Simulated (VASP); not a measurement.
Computed with LDA (Ceperley-Alder, Perdew-Zunger), VASP's LDA PAW potentials (set 64) (plane waves; VASP).

Input for VASP

KPOINTS:
```
kpoints
0
Gamma
  6 6 6
```

File POSCAR:
```
Rb2O2
1
   -2.0405463352     2.9061007364     3.4304092653
    2.0405463352    -2.9061007364     3.4304092653
    2.0405463352     2.9061007364    -3.4304092653
Rb O
2 2
Direct
  0.2547907335   0.2547907335   0.0000000000
  0.7452092665   0.7452092665   0.0000000000
  0.6276270469   0.0000000000   0.6276270469
  0.3723729531   0.0000000000   0.3723729531
```

### INCAR
```
# general
SYSTEM  = Rb2O2
PREC    = Accurate
ENCUT   = 650   # plane-wave cut-off (eV)
LREAL   = F   # projection in real space or not
LASPH   = T

# electronic loop
EDIFF   = 1E-7
NELM    = 100   # most electronic steps
ALGO    = Normal
LMAXMIX = 4

# smearing
ISMEAR  = 0   # Gaussian
SIGMA   = 0.05

# ions
IBRION  = 6
NSW     = 1   # most ionic steps
ISIF    = 3   # ions, shape and volume
POTIM   = 0.015
NFREE   = 2

# output
LWAVE   = F
LCHARG  = F
```

POTCAR, in this order: Rb_sv O (LDA.64 set). Program: vasp_std.

Output

OUTCAR:
```


   1 f  =   26.177189 THz   164.476131 2PiTHz  873.177045 cm-1   108.260107 meV

   2 f  =    8.536801 THz    53.638303 2PiTHz  284.757033 cm-1    35.305357 meV

   3 f  =    6.689825 THz    42.033411 2PiTHz  223.148546 cm-1    27.666881 meV

   4 f  =    6.318002 THz    39.697178 2PiTHz  210.745867 cm-1    26.129146 meV

   5 f  =    6.101808 THz    38.338792 2PiTHz  203.534414 cm-1    25.235040 meV

   6 f  =    5.310724 THz    33.368263 2PiTHz  177.146687 cm-1    21.963380 meV

   7 f  =    3.738991 THz    23.492775 2PiTHz  124.719324 cm-1    15.463218 meV

   8 f  =    3.207682 THz    20.154463 2PiTHz  106.996767 cm-1    13.265902 meV

   9 f  =    2.963032 THz    18.617281 2PiTHz   98.836121 cm-1    12.254112 meV

  10 f/i=    0.000199 THz     0.001247 2PiTHz    0.006621 cm-1     0.000821 meV

  11 f/i=    0.005109 THz     0.032102 2PiTHz    0.170422 cm-1     0.021130 meV

  12 f/i=    0.007700 THz     0.048380 2PiTHz    0.256843 cm-1     0.031844 meV

 ELASTIC MODULI CONTR FROM IONIC RELAXATION (kBar)
 Direction    XX          YY          ZZ          XY          YZ          ZX
 --------------------------------------------------------------------------------
 XX        -137.3851     61.5861   -114.2271      0.0000      0.0000      0.0000
 YY          61.5861   -753.9906    104.8645     -0.0000     -0.0000     -0.0000
 ZZ        -114.2271    104.8645    -98.9366      0.0000      0.0000      0.0000
 XY           0.0000     -0.0000      0.0000    -65.5614      0.0000      0.0000
 YZ           0.0000     -0.0000      0.0000      0.0000   -102.9375     -0.0000
 ZX           0.0000     -0.0000      0.0000      0.0000     -0.0000   -178.7852
 --------------------------------------------------------------------------------

 TOTAL ELASTIC MODULI (kBar)
 Direction    XX          YY          ZZ          XY          YZ          ZX
 --------------------------------------------------------------------------------
 XX         490.8218    261.7486    214.7219      0.0000      0.0000      0.0000
 YY         261.7486    668.5272    305.4044     -0.0000     -0.0000     -0.0000
 ZZ         214.7219    305.4044    647.8687      0.0000      0.0000      0.0000
 XY           0.0000     -0.0000      0.0000    108.4441      0.0000      0.0000
 YZ           0.0000     -0.0000      0.0000      0.0000     97.8734     -0.0000
 ZX           0.0000     -0.0000      0.0000      0.0000     -0.0000     63.6579
 --------------------------------------------------------------------------------
```
(Selected blocks of OUTCAR.)

The structure comes from a computed database's Rb2O2 entry (Immm); how it stands against other phases isn't given here. It was relaxed first, which changed the volume by -8 %.
